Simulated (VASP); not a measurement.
Method: PBE GGA, VASP's PBE PAW potentials (set 64) (plane waves; VASP 6.6.1).

The input files of a VASP run:

**POSCAR**
```
KF
1
    0.0000000000     2.6750000000     2.6750000000
    2.6750000000     0.0000000000     2.6750000000
    2.6750000000     2.6750000000     0.0000000000
K F
1 1
Direct
 -0.0130841121   0.0130841121   0.0317757009
  0.5000000000   0.5000000000   0.5000000000
```

**INCAR**
```
# general
SYSTEM  =  KF
PREC    =  Accurate
ENCUT   =  520   # plane-wave cut-off (eV)
LREAL   =  .FALSE.   # projection in real space or not
LASPH   =  .TRUE.   # aspherical one-centre terms

# electronic loop
EDIFF   =  1E-6   # SCF stop (eV)
NELM    =  100   # most electronic steps
ALGO    =  Normal

# smearing
ISMEAR  =  0   # Gaussian
SIGMA   =  0.05   # width (eV)

# functional
GGA     =  PE

# ions
IBRION  =  2   # conjugate gradients
NSW     =  40   # most ionic steps
ISIF    =  2   # forces and stress, cell fixed
EDIFFG  =  -0.01   # ionic stop

# output
LWAVE   =  .FALSE.
LCHARG  =  .FALSE.
```

File KPOINTS:
```
kpoints
0
gamma
 7 7 7
```

POTCAR, in this order: K_sv F (PBE.64 set). Program: vasp_std.

Output

File OSZICAR:
```
       N       E                     dE             d eps       ncg     rms          rms(c)
DAV:   1     0.106351348854E+03    0.10635E+03   -0.82500E+03  2400   0.127E+03
DAV:   2    -0.499848673971E+01   -0.11135E+03   -0.10309E+03  3108   0.323E+02
DAV:   3    -0.939104931443E+01   -0.43926E+01   -0.43734E+01  3116   0.605E+01
DAV:   4    -0.954417247287E+01   -0.15312E+00   -0.15303E+00  3632   0.962E+00
DAV:   5    -0.954557586938E+01   -0.14034E-02   -0.14034E-02  3132   0.108E+00    0.635E+00
DAV:   6    -0.830377717539E+01    0.12418E+01   -0.44017E+00  2668   0.186E+01    0.384E+00
DAV:   7    -0.827760348906E+01    0.26174E-01   -0.12246E-01  3328   0.317E+00    0.233E+00
DAV:   8    -0.827508734934E+01    0.25161E-02   -0.54941E-02  2660   0.279E+00    0.207E-01
DAV:   9    -0.827664519364E+01   -0.15578E-02   -0.62475E-03  3312   0.659E-01    0.119E-01
DAV:  10    -0.827723676087E+01   -0.59157E-03   -0.96372E-04  2716   0.314E-01    0.579E-02
DAV:  11    -0.827733635561E+01   -0.99595E-04   -0.36949E-04  2588   0.160E-01    0.205E-02
DAV:  12    -0.827732762861E+01    0.87270E-05   -0.62764E-05  3124   0.682E-02    0.646E-03
DAV:  13    -0.827732737170E+01    0.25691E-06   -0.49079E-06  2612   0.223E-02
   1 F= -.82773274E+01 E0= -.82773274E+01  d E =-.827733E+01
       N       E                     dE             d eps       ncg     rms          rms(c)
DAV:   1    -0.827959838856E+01   -0.22708E-02   -0.10585E+00  2400   0.101E+01    0.128E-01
DAV:   2    -0.828171656649E+01   -0.21182E-02   -0.22650E-02  2996   0.160E+00    0.604E-02
DAV:   3    -0.828167877322E+01    0.37793E-04   -0.26823E-04  3728   0.142E-01    0.401E-02
DAV:   4    -0.828164671606E+01    0.32057E-04   -0.83801E-05  2916   0.125E-01    0.943E-03
DAV:   5    -0.828164935908E+01   -0.26430E-05   -0.22773E-05  2920   0.451E-02    0.583E-03
DAV:   6    -0.828164914986E+01    0.20921E-06   -0.14143E-06  2304   0.148E-02
   2 F= -.82816491E+01 E0= -.82816491E+01  d E =-.432178E-02
       N       E                     dE             d eps       ncg     rms          rms(c)
DAV:   1    -0.827121949604E+01    0.10430E-01   -0.95315E+00  2400   0.304E+01    0.383E-01
DAV:   2    -0.829044322775E+01   -0.19224E-01   -0.20607E-01  2988   0.481E+00    0.185E-01
DAV:   3    -0.829006019984E+01    0.38303E-03   -0.24749E-03  3696   0.437E-01    0.117E-01
DAV:   4    -0.828976852872E+01    0.29167E-03   -0.62606E-04  2912   0.336E-01    0.362E-02
DAV:   5    -0.828977946167E+01   -0.10933E-04   -0.20562E-04  2872   0.154E-01    0.163E-02
DAV:   6    -0.828977909283E+01    0.36885E-06   -0.25242E-05  2944   0.534E-02    0.791E-03
DAV:   7    -0.828977933114E+01   -0.23832E-06   -0.17170E-06  2096   0.154E-02
   3 F= -.82897793E+01 E0= -.82897793E+01  d E =-.124520E-01
       N       E                     dE             d eps       ncg     rms          rms(c)
DAV:   1    -0.821050336839E+01    0.79276E-01   -0.38221E+01  2400   0.608E+01    0.782E-01
DAV:   2    -0.828895518762E+01   -0.78452E-01   -0.84523E-01  2992   0.971E+00    0.414E-01
DAV:   3    -0.828686876623E+01    0.20864E-02   -0.10787E-02  3696   0.934E-01    0.244E-01
DAV:   4    -0.828563793490E+01    0.12308E-02   -0.23390E-03  2932   0.609E-01    0.887E-02
DAV:   5    -0.828558176138E+01    0.56174E-04   -0.88726E-04  2832   0.365E-01    0.300E-02
DAV:   6    -0.828559120898E+01   -0.94476E-05   -0.13824E-04  2928   0.114E-01    0.177E-02
DAV:   7    -0.828559094933E+01    0.25965E-06   -0.62415E-06  2860   0.308E-02
   4 F= -.82855909E+01 E0= -.82855909E+01  d E =-.826358E-02
       N       E                     dE             d eps       ncg     rms          rms(c)
DAV:   1    -0.825909574230E+01    0.26495E-01   -0.16567E+01  2400   0.401E+01    0.506E-01
DAV:   2    -0.829261695436E+01   -0.33521E-01   -0.35986E-01  2992   0.634E+00    0.249E-01
DAV:   3    -0.829188729659E+01    0.72966E-03   -0.43738E-03  3680   0.585E-01    0.154E-01
DAV:   4    -0.829137488317E+01    0.51241E-03   -0.10200E-03  2932   0.421E-01    0.518E-02
DAV:   5    -0.829137775345E+01   -0.28703E-05   -0.36444E-04  2832   0.217E-01    0.205E-02
DAV:   6    -0.829137898456E+01   -0.12311E-05   -0.53061E-05  2928   0.730E-02    0.109E-02
DAV:   7    -0.829137921479E+01   -0.23023E-06   -0.29359E-06  2788   0.200E-02
   5 F= -.82913792E+01 E0= -.82913792E+01  d E =-.140518E-01
```

**OUTCAR**
```
------------------------ aborting loop because EDIFF is reached ----------------------------------------
  FORCE on cell =-STRESS in cart. coord.  units (eV):
  Direction    XX          YY          ZZ          XY          YZ          ZX
  --------------------------------------------------------------------------------------
  Total        0.3063557      0.3068170      0.3062186     -0.0003891      0.0000000      0.0000000
  in kB       12.8213916     12.8406970     12.8156544     -0.0162831      0.0000000      0.0000000
  external PRESSURE =      12.8259143 kB  Pullay stress =       0.0000000 kB
  volume of cell :       38.28
      direct lattice vectors                 reciprocal lattice vectors
     0.000000000  2.675000000  2.675000000    -0.186915888  0.186915888  0.186915888
     2.675000000  0.000000000  2.675000000     0.186915888 -0.186915888  0.186915888
     2.675000000  2.675000000  0.000000000     0.186915888  0.186915888 -0.186915888
  FREE ENERGIE OF THE ION-ELECTRON SYSTEM (eV)
  ---------------------------------------------------
  free  energy   TOTEN  =        -8.2913792148 eV

  energy  without entropy=       -8.2913792148  energy(sigma->0) =       -8.29137921

 reached required accuracy - stopping structural energy minimisation
```
(Selected blocks of OUTCAR.)

File CONTCAR:
```
KF
   1.00000000000000
     0.0000000000000000    2.6749999999999998    2.6749999999999998
     2.6749999999999998    0.0000000000000000    2.6749999999999998
     2.6749999999999998    2.6749999999999998    0.0000000000000000
  K               F
     1     1
Direct
     0.9938685134898768    0.0061314865101233    0.0161620654078082
     0.4930473744101200    0.5069526255898800    0.5156136354921909
```

The compound is KF in the rock salt structure. In the starting cell atoms are displaced from their ideal sites. This run relaxes the ions in a fixed cell. Symmetry was kept, so distortions that lower it aren't found.
